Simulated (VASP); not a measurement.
OSZICAR of a VASP run on CsCl (CsCl type):

### OSZICAR
```
       N       E                     dE             d eps       ncg     rms          rms(c)
DAV:   1     0.955228878876E+02    0.95523E+02   -0.66570E+03   480   0.108E+03
DAV:   2    -0.669724729993E-01   -0.95590E+02   -0.89573E+02   756   0.180E+02
DAV:   3    -0.690452838352E+01   -0.68376E+01   -0.68168E+01   604   0.559E+01
DAV:   4    -0.697768075480E+01   -0.73152E-01   -0.73135E-01   540   0.713E+00
DAV:   5    -0.697878254409E+01   -0.11018E-02   -0.11017E-02   612   0.867E-01    0.232E+00
DAV:   6    -0.658849603071E+01    0.39029E+00   -0.66738E-01   548   0.453E+00    0.179E+00
DAV:   7    -0.654012705949E+01    0.48369E-01   -0.20105E-01   644   0.248E+00    0.106E+00
DAV:   8    -0.654054129288E+01   -0.41423E-03   -0.16085E-02   568   0.970E-01    0.144E-01
DAV:   9    -0.654109841401E+01   -0.55712E-03   -0.42203E-03   624   0.410E-01    0.125E-01
DAV:  10    -0.654119496731E+01   -0.96553E-04   -0.39907E-04   572   0.154E-01    0.166E-02
DAV:  11    -0.654121062281E+01   -0.15656E-04   -0.33162E-05   612   0.423E-02    0.643E-03
DAV:  12    -0.654121038734E+01    0.23547E-06   -0.97661E-06   584   0.200E-02    0.257E-03
DAV:  13    -0.654121025969E+01    0.12765E-06   -0.37103E-07   588   0.461E-03    0.116E-03
DAV:  14    -0.654121032168E+01   -0.61992E-07   -0.24608E-07   500   0.284E-03
   1 F= -.56104053E+01 E0= -.56104053E+01  d E =-.561041E+01
       N       E                     dE             d eps       ncg     rms          rms(c)
DAV:   1    -0.700717584844E+01   -0.46597E+00   -0.93223E+00   480   0.214E+01    0.386E+00
DAV:   2    -0.660324825227E+01    0.40393E+00   -0.69950E-01   492   0.508E+00    0.127E+00
DAV:   3    -0.652961793820E+01    0.73630E-01   -0.19712E-01   480   0.275E+00    0.750E-01
DAV:   4    -0.652476168025E+01    0.48563E-02   -0.16157E-02   520   0.837E-01    0.185E-01
DAV:   5    -0.652475605946E+01    0.56208E-05   -0.99481E-04   536   0.223E-01    0.933E-02
DAV:   6    -0.652478032928E+01   -0.24270E-04   -0.72880E-05   536   0.666E-02    0.218E-02
DAV:   7    -0.652477963532E+01    0.69396E-06   -0.88827E-06   576   0.197E-02    0.803E-03
DAV:   8    -0.652477734083E+01    0.22945E-05   -0.88930E-07   580   0.855E-03    0.178E-03
DAV:   9    -0.652477719568E+01    0.14515E-06   -0.44448E-08   364   0.201E-03    0.320E-04
DAV:  10    -0.652477723200E+01   -0.36322E-07   -0.45406E-09   300   0.632E-04
   2 F= -.56560483E+01 E0= -.56560483E+01  d E =-.456430E-01
       N       E                     dE             d eps       ncg     rms          rms(c)
DAV:   1    -0.662193215624E+01   -0.97155E-01   -0.23222E+00   480   0.106E+01    0.189E+00
DAV:   2    -0.652180690342E+01    0.10013E+00   -0.17029E-01   496   0.253E+00    0.634E-01
DAV:   3    -0.650295353282E+01    0.18853E-01   -0.50938E-02   480   0.141E+00    0.356E-01
DAV:   4    -0.650187889202E+01    0.10746E-02   -0.38035E-03   512   0.413E-01    0.878E-02
DAV:   5    -0.650188450853E+01   -0.56165E-05   -0.25150E-04   536   0.112E-01    0.468E-02
DAV:   6    -0.650189345578E+01   -0.89472E-05   -0.17658E-05   524   0.329E-02    0.119E-02
DAV:   7    -0.650189355205E+01   -0.96275E-07   -0.23793E-06   548   0.101E-02    0.420E-03
DAV:   8    -0.650189246754E+01    0.10845E-05   -0.24491E-07   484   0.453E-03    0.818E-04
DAV:   9    -0.650189247747E+01   -0.99304E-08   -0.14993E-08   264   0.112E-03
   3 F= -.56629010E+01 E0= -.56629010E+01  d E =-.524957E-01
       N       E                     dE             d eps       ncg     rms          rms(c)
DAV:   1    -0.650036380152E+01    0.15287E-02   -0.14212E-02   488   0.821E-01    0.145E-01
DAV:   2    -0.649974467851E+01    0.61912E-03   -0.10411E-03   504   0.199E-01    0.495E-02
DAV:   3    -0.649962823802E+01    0.11644E-03   -0.31723E-04   488   0.111E-01    0.269E-02
DAV:   4    -0.649962577528E+01    0.24627E-05   -0.22895E-05   516   0.321E-02    0.660E-03
DAV:   5    -0.649962663213E+01   -0.85685E-06   -0.15766E-06   536   0.880E-03    0.367E-03
DAV:   6    -0.649962714658E+01   -0.51445E-06   -0.96275E-08   324   0.253E-03    0.107E-03
DAV:   7    -0.649962721099E+01   -0.64409E-07   -0.34882E-08   252   0.134E-03
   4 F= -.56629349E+01 E0= -.56629349E+01  d E =-.525296E-01
```

Problem. Which electronic solver shows in the log?

Solution. It is blocked Davidson (ALGO = Normal, or the opening steps of other solvers). The INCAR had ALGO = Normal.

Problem. Can the final energy be trusted as converged?

Solution. The run converged. It stopped with EDIFF = 1E-7, NELM = 100, NSW = 40 and EDIFFG = -0.01 after 4 ionic steps (PBE GGA, plane waves, VASP's PBE PAW potentials (set 64)). Energy and stress use the plane-wave basis of the starting cell.

The compound is CsCl in the CsCl type structure. This run relaxes it under an external pressure of 2 GPa. Symmetry was kept, so distortions that lower it aren't found.
